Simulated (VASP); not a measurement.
# Cs2HgAuBr6 (Fm-3m) in VASP: single point with PBEsol

Aim: the single point of Cs2HgAuBr6 with PBEsol.

Program: VASP 6.6.1. These are calculated values, not measurements. Logs are shortened: lines on timing, memory, paths and dates and some standing lists are left out, and cuts for length are marked.

## 1. The cell of the first run

The structure is cubic, space group Fm-3m (No. 225). Conventional cell: a = 11.130 Å, b = 11.130 Å, c = 11.130 Å, α = 90.00°, β = 90.00°, γ = 90.00°. Within 3.8 Å of Hg (site symmetry m-3m) lie 6 Br at 2.87 Å. Au (site symmetry m-3m) has 6 Br at 2.70 Å within 3.6 Å. Within 5.2 Å of Cs (site symmetry -43m) lie 12 Br at 3.94 Å and 4 Hg at 4.82 Å and 4 Au at 4.82 Å. Within 3.6 Å of Br (site symmetry 4mm) lie 1 Au at 2.70 Å and 1 Hg at 2.87 Å.

## 2. Single point, PBEsol

INCAR

```
SYSTEM = Cs2HgAuBr6
  ALGO = Normal
  EDIFF = 1E-7
  ENCUT = 520
  GGA = PS
  ISIF = 2
  ISMEAR = -1
  LASPH = .True.
  LCHARG = .False.
  LREAL = .False.
  LWAVE = .False.
  NBANDS = 52
  NELM = 100
  PREC = Accurate
  SIGMA = 0.1
```

KPOINTS

```
k-points
0
Gamma
  5 5 5
  0 0 0
```

POSCAR

```
Cs2HgAuBr6
1.0
    0.0000000000      5.5649420000      5.5649420000
    5.5649420000      0.0000000000      5.5649420000
    5.5649420000      5.5649420000      0.0000000000
Hg Au Cs Br
1 1 2 6
Direct
    0.0000000000      0.0000000000      0.0000000000
    0.5000000000      0.5000000000      0.5000000000
    0.2500000000      0.2500000000      0.2500000000
    0.7500000000      0.7500000000      0.7500000000
    0.2576318403      0.7423681597      0.2576318403
    0.2576318403      0.7423681597      0.7423681597
    0.7423681597      0.2576318403      0.7423681597
    0.7423681597      0.2576318403      0.2576318403
    0.2576318403      0.2576318403      0.7423681597
    0.7423681597      0.7423681597      0.2576318403
```

Potentials or basis: VASP PAW PBE potentials, release 64 (Hg, Au, Cs_sv, Br).

The run is started by

```sh
$ cat potpaw_PBE.64/Hg/POTCAR potpaw_PBE.64/Au/POTCAR potpaw_PBE.64/Cs_sv/POTCAR potpaw_PBE.64/Br/POTCAR > POTCAR
$ mpirun -np 1 vasp_std > vasp.out
```

OUTCAR:

```text
SYSTEM = Cs2HgAuBr6
   EDIFF = 1E-7
   ENCUT = 520
   GGA = PS
   ISIF = 2
   ISMEAR = -1
   LASPH = .True.
   LREAL = .False.
   NELM = 100
   PREC = Accurate

 ion  position               nearest neighbor table
   1  0.000  0.000  0.000-   5 2.87   6 2.87   7 2.87   8 2.87   9 2.87  10 2.87
   2  0.500  0.500  0.500-   5 2.70   6 2.70   7 2.70   8 2.70   9 2.70  10 2.70
   3  0.250  0.250  0.250-
   4  0.750  0.750  0.750-
   5  0.258  0.742  0.258-   2 2.70   1 2.87
   6  0.258  0.742  0.742-   2 2.70   1 2.87
   7  0.742  0.258  0.742-   2 2.70   1 2.87
   8  0.742  0.258  0.258-   2 2.70   1 2.87
   9  0.258  0.258  0.742-   2 2.70   1 2.87
  10  0.742  0.742  0.258-   2 2.70   1 2.87

  LATTYP: Found a face centered cubic cell.
 ALAT       =    11.1298840000

  Lattice vectors:

 A1 = (   0.0000000000,   5.5649420000,   5.5649420000)
 A2 = (   5.5649420000,   0.0000000000,   5.5649420000)
 A3 = (   5.5649420000,   5.5649420000,   0.0000000000)

Analysis of symmetry for initial positions (statically):
=====================================================================
 Subroutine PRICEL returns:
 Original cell was already a primitive cell.

 Routine SETGRP: Setting up the symmetry group for a
 face centered cubic supercell.

 Subroutine GETGRP returns: Found 48 space group operations
 (whereof 48 operations were pure point group operations)
 out of a pool of 48 trial point group operations.

The static configuration has the point symmetry O_h .

Analysis of symmetry for dynamics (positions and initial velocities):
=====================================================================
 Subroutine PRICEL returns:
 Original cell was already a primitive cell.

 Routine SETGRP: Setting up the symmetry group for a
 face centered cubic supercell.

 Subroutine GETGRP returns: Found 48 space group operations
 (whereof 48 operations were pure point group operations)
 out of a pool of 48 trial point group operations.

The dynamic configuration has the point symmetry O_h .

 Subroutine INISYM returns: Found 48 space group operations
 (whereof 48 operations are pure point group operations),
 and found     1 'primitive' translations

[... 97 lines left out ...]
   EDIFFG = 0.1E-05   stopping-criterion for IOM
   NSW    =      0    number of steps for IOM
   IBRION =     -1    ionic relax: 0-MD 1-quasi-New 2-CG
   NFREE  =      0    steps in history (QN), initial steepest desc. (CG)
   ISIF   =      2    stress and relaxation
   ISYM   =      2    0-nonsym 1-usesym 2-fastsym
   POTIM  = 0.5000    time-step for ionic-motion
   TEBEG  =    0.0;   TEEND  =   0.0 temperature during run
   PSTRESS=    0.0 pullay stress
   NELECT =      83.0000    total number of electrons
   NUPDOWN=      -1.0000    fix difference up-down
   EMIN   =  10.00;   EMAX   =-10.00  energy-range for DOS
   EFERMI =   0.00;   METHOD = LEGACY
   ISMEAR =    -1;   SIGMA  =   0.10  broadening in eV -4-tet -1-fermi 0-gaus
   EFERMI_NEDOS =   21; number of points for ismear=-14 and -15
   IALGO  =     38    algorithm
   IMIX   =      4    mixing-type and parameters
     AMIX     =   0.40;   BMIX     =  1.00
     AMIX_MAG =   1.60;   BMIX_MAG =  1.00
  volume/ion in A,a.u.               =      34.47       232.60
  Fermi-wavevector in a.u.,A,eV,Ry     =   1.018506  1.924697 14.114062  1.037354
  Thomas-Fermi vector in A             =   2.151967
   LORBIT       =      0    0 simple, 1 ext, 2 COOP (PROOUT), +10 PAW based schemes
   GGA     = PS    functional components
   LHFCALC =     F    Hartree Fock is set to
   AEXX    =    0.0000 exact exchange contribution
   IVDW    =     0    specifies the selected vdW correction
   LEPSILON=     F    determine dielectric tensor
   LRPA    =     F    only Hartree local field effects (RPA)
 non-spin polarized calculation
  energy-cutoff  :      520.00
  volume of cell :      344.68
 maximum number of plane-waves:      9377
   NGX = 29   NGY = 29   NGZ = 29

 number of electron      82.9999994 magnetization

 Free energy of the ion-electron system (eV)
  ---------------------------------------------------
  ext. energy  EPLUGINS =         0.00000000
  ---------------------------------------------------
  free energy    TOTEN  =       -26.55115429 eV

  energy without entropy =      -26.46456928  energy(sigma->0) =      -26.50786179

 E-fermi :   0.6506     XC(G=0):  -8.4643

 val. band max:        0.5666279405   @ k =  -0.4000   0.4000   0.2000
 cond. band min:       0.8259909833   @ k =   0.2000   0.0000   0.0000
 fundamental gap:      0.2593630428
 Fermi energy:         0.6506074178

 k-point     1 :       0.0000    0.0000    0.0000
  band No.  band energies     occupation
      1     -19.7341      2.00000
      2     -19.7263      2.00000
      3     -13.7849      2.00000
      4     -13.3498      2.00000
      5     -13.3498      2.00000
      6     -13.3498      2.00000
[... 539 lines left out ...]
     51       7.0340      0.00000
     52       7.1364      0.00000

------------------------ aborting loop because EDIFF is reached ----------------------------------------

  FORCE on cell =-STRESS in cart. coord.  units (eV):
  Direction    XX          YY          ZZ          XY          YZ          ZX
  --------------------------------------------------------------------------------------
  -------------------------------------------------------------------------------------
  Total       -3.7989667     -3.7989667     -3.7989667     -0.0000000     -0.0000000      0.0000000
  in kB      -17.6589204    -17.6589204    -17.6589204     -0.0000000     -0.0000000      0.0000000
  external PRESSURE =     -17.6589204 kB  Pullay stress =       0.0000000 kB

 VOLUME and BASIS-vectors are now :
 -----------------------------------------------------------------------------
  energy-cutoff  :      520.00
  volume of cell :      344.68
      direct lattice vectors                 reciprocal lattice vectors
     0.000000000  5.564942000  5.564942000    -0.089848196  0.089848196  0.089848196
     5.564942000  0.000000000  5.564942000     0.089848196 -0.089848196  0.089848196
     5.564942000  5.564942000  0.000000000     0.089848196  0.089848196 -0.089848196

 POSITION                                       TOTAL-FORCE (eV/Angst)
 -----------------------------------------------------------------------------------
      0.00000      0.00000      0.00000         0.000000      0.000000     -0.000000
      5.56494      5.56494      5.56494         0.000000      0.000000     -0.000000
      2.78247      2.78247      2.78247        -0.000000      0.000000     -0.000000
      8.34741      8.34741      8.34741         0.000000      0.000000     -0.000000
      5.56494      2.86741      5.56494         0.000000      0.017982     -0.000000
      8.26247      5.56494      5.56494        -0.017982      0.000000     -0.000000
      5.56494      8.26247      5.56494         0.000000     -0.017982     -0.000000
      2.86741      5.56494      5.56494         0.017982      0.000000     -0.000000
      5.56494      5.56494      2.86741         0.000000      0.000000      0.017982
      5.56494      5.56494      8.26247         0.000000      0.000000     -0.017982
 -----------------------------------------------------------------------------------
    total drift:                               -0.000000     -0.000000      0.000000

  FREE ENERGIE OF THE ION-ELECTRON SYSTEM (eV)
  ---------------------------------------------------
  free  energy   TOTEN  =       -26.5511542940 eV

  energy  without entropy=      -26.4645692827  energy(sigma->0) =      -26.50786179
```

OSZICAR:

```text
N       E                     dE             d eps       ncg     rms          rms(c)
DAV:   1     0.602570893977E+03    0.60257E+03   -0.35339E+04  1040   0.136E+03
DAV:   2     0.267148434338E+02   -0.57586E+03   -0.55811E+03  1276   0.262E+02
DAV:   3    -0.278533129159E+02   -0.54568E+02   -0.54178E+02  1232   0.861E+01
DAV:   4    -0.287672659946E+02   -0.91395E+00   -0.91152E+00  1224   0.122E+01
DAV:   5    -0.287827574785E+02   -0.15491E-01   -0.15482E-01  1228   0.147E+00    0.136E+01
DAV:   6    -0.268020431255E+02    0.19807E+01   -0.10203E+01  1132   0.178E+01    0.116E+01
DAV:   7    -0.265971773023E+02    0.20487E+00   -0.18633E+00  1144   0.723E+00    0.654E+00
DAV:   8    -0.265543016323E+02    0.42876E-01   -0.25050E-01  1256   0.225E+00    0.193E+00
DAV:   9    -0.265503086370E+02    0.39930E-02   -0.22095E-02  1248   0.837E-01    0.443E-01
DAV:  10    -0.265511236217E+02   -0.81498E-03   -0.36616E-03  1168   0.278E-01    0.237E-01
DAV:  11    -0.265511159202E+02    0.77015E-05   -0.29426E-04  1224   0.888E-02    0.885E-02
DAV:  12    -0.265511458997E+02   -0.29980E-04   -0.55771E-05  1168   0.400E-02    0.140E-02
DAV:  13    -0.265511537257E+02   -0.78260E-05   -0.10065E-05  1168   0.157E-02    0.380E-03
DAV:  14    -0.265511541077E+02   -0.38201E-06   -0.84232E-07  1232   0.430E-03    0.304E-03
DAV:  15    -0.265511542854E+02   -0.17768E-06   -0.25949E-07   904   0.224E-03    0.605E-04
DAV:  16    -0.265511542940E+02   -0.86202E-08   -0.45845E-08   792   0.961E-04
   1 F= -.26551154E+02 E0= -.26507862E+02  d E =-.865850E-01
```

Wall time 8.1 min (1 thread of Intel Xeon 8259CL, shared host); peak memory 0.6 GiB.

Results:

| Item | Value |
| --- | --- |
| Free energy | -26.5512 eV |
| Pressure | -1.8 GPa |
| Largest force | 0.018 eV/Å |
| Band gap on the k mesh | zero (an odd number of electrons rules out a gap without spin polarisation) |

Forces on the atoms (eV/Å):
```
Hg   0.000  0.000  0.000
Au   0.000  0.000  0.000
Cs   0.000  0.000  0.000
Cs   0.000  0.000  0.000
Br   0.000  0.018  0.000
Br  -0.018  0.000  0.000
Br   0.000 -0.018  0.000
Br   0.018  0.000  0.000
Br   0.000  0.000  0.018
Br   0.000  0.000 -0.018
```

Levels at points of the mesh, in eV from the Fermi level:
```tsv
k point	band 37	band 38	band 39	band 40	band 41	band 42	band 43	band 44	band 45	band 46
(0.00, 0.00, 0.00)	-1.30	-1.14	-0.93	-0.93	-0.93	0.49	0.49	4.00	4.37	4.37
```

Caveat: the PAW data sets were made with another functional, which shifts forces and pressure a little; spin-orbit coupling is left out, which moves the levels of the heavy elements; an odd number of electrons without spin polarisation forces a metal; a magnetic or distorted state may lie lower.
